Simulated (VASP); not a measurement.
These are PBEsol GGA, VASP's PBE PAW potentials (set 64) (plane waves; VASP 6.6.1) values and carry that method's errors.

VASP ran on this input.

POSCAR:
```
MnAs
1
    1.7858695875    -3.0932164195     0.0267880438
    1.7858695875     3.0932164195     0.0267880438
    0.0795642711     0.0000000000     5.3042847372
Mn As
2 2
Direct
  0.0000000000   0.0000000000   0.5000000000
  0.0000000000   0.0000000000   0.0000000000
  0.3333330000   0.6666670000   0.2500000000
  0.6666670000   0.3333330000   0.7500000000
```

INCAR:
```
ALGO  =  Normal
EDIFF  =  1E-7
ENCUT  =  480
GGA  =  PS
ISIF  =  2
ISMEAR  =  1
ISPIN  =  2
LASPH  =  .TRUE.
LCHARG  =  .FALSE.
LMAXMIX  =  4
LORBIT  =  10
LREAL  =  .FALSE.
LWAVE  =  .FALSE.
MAGMOM  =  2*2.4 2*-0.1
NELM  =  100
PREC  =  Accurate
SIGMA  =  0.1
SYSTEM  =  MnAs
```

File KPOINTS:
```
Automatic mesh
0
Gamma
10 10 6
0 0 0
```

POTCAR, in this order: Mn_pv As (PBE.64 set). Program: vasp_std.

What VASP printed:

File OSZICAR:
```
       N       E                     dE             d eps       ncg     rms          rms(c)
DAV:   1     0.333509829410E+03    0.33351E+03   -0.19096E+04 17576   0.156E+03
DAV:   2    -0.135338022953E+02   -0.34704E+03   -0.33669E+03 16664   0.443E+02
DAV:   3    -0.330872680304E+02   -0.19553E+02   -0.19015E+02 21008   0.111E+02
DAV:   4    -0.334689414429E+02   -0.38167E+00   -0.38124E+00 17120   0.151E+01
DAV:   5    -0.334743393924E+02   -0.53979E-02   -0.53974E-02 19912   0.204E+00    0.199E+01
DAV:   6    -0.343374442343E+02   -0.86310E+00   -0.49030E+01 18200   0.719E+01    0.199E+01
DAV:   7    -0.304793312666E+02    0.38581E+01   -0.18913E+01 17312   0.491E+01    0.540E+00
DAV:   8    -0.305220155659E+02   -0.42684E-01   -0.11704E+00 16912   0.607E+00    0.293E+00
DAV:   9    -0.305088767390E+02    0.13139E-01   -0.13942E-01 18064   0.345E+00    0.104E+00
DAV:  10    -0.305104218521E+02   -0.15451E-02   -0.15223E-02 17800   0.834E-01    0.527E-01
DAV:  11    -0.305101243270E+02    0.29753E-03   -0.23960E-03 18448   0.435E-01    0.212E-01
DAV:  12    -0.305100629961E+02    0.61331E-04   -0.39056E-04 20272   0.177E-01    0.625E-02
DAV:  13    -0.305100395697E+02    0.23426E-04   -0.82043E-05 17904   0.621E-02    0.215E-02
DAV:  14    -0.305100414059E+02   -0.18362E-05   -0.95245E-06 19752   0.267E-02    0.944E-03
DAV:  15    -0.305100401298E+02    0.12761E-05   -0.15229E-06 17960   0.114E-02    0.373E-03
DAV:  16    -0.305100396039E+02    0.52593E-06   -0.18682E-07 10880   0.346E-03    0.145E-03
DAV:  17    -0.305100395038E+02    0.10009E-06   -0.37607E-08  8336   0.149E-03    0.397E-04
DAV:  18    -0.305100394931E+02    0.10728E-07   -0.66669E-09  8336   0.664E-04
   1 F= -.30510039E+02 E0= -.30510486E+02  d E =0.133821E-02  mag=     4.8584
```

OUTCAR:
```
------------------------ aborting loop because EDIFF is reached ----------------------------------------
  FORCE on cell =-STRESS in cart. coord.  units (eV):
  Direction    XX          YY          ZZ          XY          YZ          ZX
  --------------------------------------------------------------------------------------
  Total        0.4849298      0.4099765      0.6475874      0.0000000      0.0000000     -1.2579281
  in kB       13.2608171     11.2111554     17.7088281      0.0000000      0.0000000    -34.3991147
  external PRESSURE =      14.0602668 kB  Pullay stress =       0.0000000 kB
  volume of cell :       58.59
      direct lattice vectors                 reciprocal lattice vectors
     1.785869587 -3.093216420  0.026788044     0.280038659 -0.161644040 -0.004200580
     1.785869587  3.093216420  0.026788044     0.280038659  0.161644040 -0.004200580
     0.079564271  0.000000000  5.304284737    -0.002828539  0.000000000  0.188569261
 POSITION                                       TOTAL-FORCE (eV/Angst)
 -----------------------------------------------------------------------------------
      0.03978      0.00000      2.65214        -0.000000     -0.000000     -0.000000
      0.00000      0.00000      0.00000        -0.000000     -0.000000     -0.000000
      1.80576      1.03107      1.35286         0.000000      0.017130      0.000000
      1.84554     -1.03107      4.00500         0.000000     -0.017130     -0.000000
 -----------------------------------------------------------------------------------
    total drift:                                0.000000      0.000000      0.000000
  FREE ENERGIE OF THE ION-ELECTRON SYSTEM (eV)
  ---------------------------------------------------
  free  energy   TOTEN  =       -30.5100394931 eV

  energy  without entropy=      -30.5113777047  energy(sigma->0) =      -30.51048556

 total charge

# of ion       s       p       d       tot
------------------------------------------
    1        0.317   6.313   5.205  11.834
    2        0.317   6.313   5.205  11.834
    3        1.211   1.566   0.081   2.858
    4        1.211   1.566   0.081   2.858
--------------------------------------------------
tot          3.056  15.758  10.571  29.385

 magnetization (x)

# of ion       s       p       d       tot
------------------------------------------
    1        0.026   0.024   2.420   2.471
    2        0.026   0.024   2.420   2.471
    3       -0.003  -0.093   0.007  -0.089
    4       -0.003  -0.093   0.007  -0.089
--------------------------------------------------
tot          0.046  -0.137   4.854   4.763
```
(Selected blocks of OUTCAR.)

OUTCAR:
```
 val. band max:        8.2277357797   @ k =   0.3000   0.3000   0.1667

 cond. band min:       8.2323740424   @ k =  -0.1000   0.3000   0.3333


 Fermi energy:         8.2323551122

 spin component 1

 k-point     1 :       0.0000    0.0000    0.0000
  band No.  band energies     occupation
      1     -41.0806      1.00000
      2     -41.0800      1.00000
      3     -41.0562      1.00000
      4     -41.0556      1.00000
      5     -40.9685      1.00000
      6     -40.7564      1.00000
      7      -5.9290      1.00000
      8      -2.5811      1.00000
      9       1.1032      1.00000
     10       3.6824      1.00000
     11       3.6846      1.00000
     12       4.6972      1.00000
     13       5.3708      1.00000
     14       5.3739      1.00000
     15       5.7626      1.00000
     16       5.7643      1.00000
     17       6.9511      1.00000
     18       6.9545      1.00000
     19       8.7498     -0.00000
     20       8.9517     -0.00000
     21       8.9529     -0.00000
     22      10.4002      0.00000
     23      11.9621      0.00000
     24      11.9631      0.00000

 k-point     2 :       0.1000   -0.0000   -0.0000
  band No.  band energies     occupation
      1     -41.0818      1.00000
      2     -41.0805      1.00000
      3     -41.0573      1.00000
      4     -41.0560      1.00000
      5     -40.9682      1.00000
      6     -40.7563      1.00000
      7      -5.7890      1.00000
      8      -2.5723      1.00000
      9       1.2670      1.00000
     10       3.6474      1.00000
     11       3.7236      1.00000
     12       4.6550      1.00000
     13       5.2157      1.00000
     14       5.2943      1.00000
     15       5.6041      1.00000
     16       5.8217      1.00000
     17       6.8973      1.00000
     18       6.9490      1.00000
     19       8.2962      0.06349
     20       8.7071     -0.00000
     21       8.7670     -0.00000
     22      10.5856      0.00000
...
```

The compound is MnAs in the NiAs type structure. This cell was sheared on purpose, and the run is ferromagnetic. The cell is also much smaller than that of real MnAs, and the Mn moments are well below the measured ones, so this is a compressed, low-moment state.
